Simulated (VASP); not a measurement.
These are PBE GGA, VASP's PBE PAW potentials (set 64) (plane waves; VASP) values and carry that method's errors.

The input files of a VASP run:

**INCAR**
```
ALGO  =  Normal
EDIFF  =  1E-2
ENCUT  =  400
GGA  =  PE
ISIF  =  2
ISMEAR  =  1
LASPH  =  .TRUE.
LCHARG  =  .FALSE.
LMAXMIX  =  6
LREAL  =  .FALSE.
LWAVE  =  .FALSE.
NELM  =  100
PREC  =  Accurate
SIGMA  =  0.1
SYSTEM  =  Dy
```

File POSCAR:
```
Dy
1
    1.7893940000    -3.1207340000     0.0000000000
    1.7893940000     3.1207340000     0.0000000000
    0.0000000000     0.0000000000     5.5930390000
Dy
2
Direct
  0.3333330000   0.6666670000   0.2500000000
  0.6940780000   0.3607440000   0.7500000000
```

### KPOINTS
```
Automatic mesh
0
Gamma
11 11 6
0 0 0
```

POTCAR, in this order: Dy_3 (PBE.64 set). Program: vasp_std.

Output

OUTCAR:
```
 ion  position               nearest neighbor table
   1  0.333  0.667  0.250-   2 3.43   2 3.43   2 3.49   2 3.49   2 3.53   2 3.53
   2  0.694  0.361  0.750-   1 3.43   1 3.43   1 3.49   1 3.49   1 3.53   1 3.53
  LATTYP: Found a base centered orthorhombic cell.
 ALAT       =     3.5787880000
 B/A-ratio  =     1.7440172483
 C/A-ratio  =     1.5628304890
 Subroutine PRICEL returns:
 Original cell was already a primitive cell.
 Subroutine GETGRP returns: Found  4 space group operations
The static configuration has the point symmetry C_1 .
 The point group associated with its full space group is C_2h.
The dynamic configuration has the point symmetry C_1 .
 Subroutine INISYM returns: Found  4 space group operations
 Subroutine IBZKPT returns following result:
 Found    244 irreducible k-points:

 Following reciprocal coordinates:
            Coordinates               Weight
  0.000000  0.000000  0.000000      1.000000
  0.090909 -0.000000  0.000000      2.000000
 -0.000000  0.090909  0.000000      2.000000
  0.181818 -0.000000  0.000000      2.000000
 -0.000000  0.181818  0.000000      2.000000
  0.272727 -0.000000  0.000000      2.000000
...
```

### OSZICAR
```
       N       E                     dE             d eps       ncg     rms          rms(c)
DAV:   1     0.424255171359E+02    0.42426E+02   -0.78151E+03  6392   0.103E+03
DAV:   2    -0.617924956737E+01   -0.48605E+02   -0.47522E+02  6514   0.274E+02
DAV:   3    -0.895346799294E+01   -0.27742E+01   -0.25645E+01  9018   0.363E+01
DAV:   4    -0.904930697170E+01   -0.95839E-01   -0.94322E-01  8135   0.740E+00
DAV:   5    -0.905323092592E+01   -0.39240E-02   -0.39102E-02  8560   0.101E+00    0.242E+01
DAV:   6    -0.905499620037E+01   -0.17653E-02   -0.20799E-02  5977   0.142E+00
   1 F= -.90549962E+01 E0= -.90556213E+01  d E =0.187544E-02
```

File OUTCAR:
```
------------------------ aborting loop because EDIFF is reached ----------------------------------------
  FORCE on cell =-STRESS in cart. coord.  units (eV):
  Direction    XX          YY          ZZ          XY          YZ          ZX
  --------------------------------------------------------------------------------------
  Total       -0.9350119     -1.1020816     -1.4256619     -0.1107420      0.0000000      0.0000000
  in kB      -23.9820957    -28.2672625    -36.5667657     -2.8404176      0.0000000      0.0000000
  external PRESSURE =     -29.6053746 kB  Pullay stress =       0.0000000 kB
  volume of cell :       62.47
      direct lattice vectors                 reciprocal lattice vectors
     1.789394000 -3.120734000  0.000000000     0.279424207 -0.160218718  0.000000000
     1.789394000  3.120734000  0.000000000     0.279424207  0.160218718  0.000000000
     0.000000000  0.000000000  5.593039000     0.000000000  0.000000000  0.178793675
 POSITION                                       TOTAL-FORCE (eV/Angst)
 -----------------------------------------------------------------------------------
      1.78939      1.04025      1.39826         0.130238     -0.022701      0.000000
      1.88749     -1.04025      4.19478        -0.130238      0.022701     -0.000000
 -----------------------------------------------------------------------------------
    total drift:                               -0.000001     -0.000000     -0.000000
  FREE ENERGIE OF THE ION-ELECTRON SYSTEM (eV)
  ---------------------------------------------------
  free  energy   TOTEN  =        -9.0549962004 eV

  energy  without entropy=       -9.0568716373  energy(sigma->0) =       -9.05562135
```
(Selected blocks of OUTCAR.)

The 4f electrons are frozen in the core of the lanthanide potential, so the 4f levels and their magnetism are missing.

The crystal is Dy in a distorted hcp structure. The cell was not relaxed at this level and is slightly strained away from hexagonal symmetry, and atoms are displaced from their ideal sites. The run is one of a series of settings (EDIFF = 1E-2 against 1E-6 in the base run), some of them coarse on purpose. With so loose a threshold, the forces and stress may not be converged.
